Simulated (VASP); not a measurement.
Here is the system:

```
CELL_PARAMETERS angstrom
      0.00000     3.05320     3.05320
      3.05320     0.00000     3.05320
      3.05320     3.05320     0.00000
ATOMIC_POSITIONS crystal
  Sr 0.00000 0.00000 0.00000
  Cl 0.25000 0.25000 0.25000
  Cl 0.75000 0.75000 0.75000
```

All values below come from LDA (Ceperley-Alder, Perdew-Zunger), VASP's LDA PAW potentials (set 64) (plane waves; VASP). Settings: 500 eV cut-off, 6×6×6 Γ-centred mesh, Gaussian smearing of 0.050 eV, potentials Sr_sv Cl.

Energy and stress use the plane-wave basis of the starting cell.

Task: The ions, cell shape and volume at an external pressure of 45.0 GPa are relaxed. What does this cell relax into?

Result: 
```
CELL_PARAMETERS angstrom
      0.00000     2.97036     2.97036
      2.97036     0.00000     2.97036
      2.97036     2.97036     0.00000
ATOMIC_POSITIONS crystal
  Sr 0.00000 0.00000 0.00000
  Cl 0.25000 0.25000 0.25000
  Cl 0.75000 0.75000 0.75000
```
Space group Fm-3m (225), at a tolerance of 0.03 Å.

Task: How do energy and volume change from the first to the last step?

Result: The energy (σ→0) changes by +346.7 meV/atom and the volume by -7.9 %, in 4 ionic steps.

The compound is SrCl2 in the fluorite structure. This run relaxes it under an external pressure of 45 GPa. The starting cell is already compressed, at a pressure of about 30 GPa, so the volume change isn't the full compression from zero pressure. Fluorite is not the stable phase at 45 GPa: under pressure SrCl2 turns into denser structures such as cotunnite, which this relaxation can't reach. Symmetry was kept, so distortions that lower it aren't found.
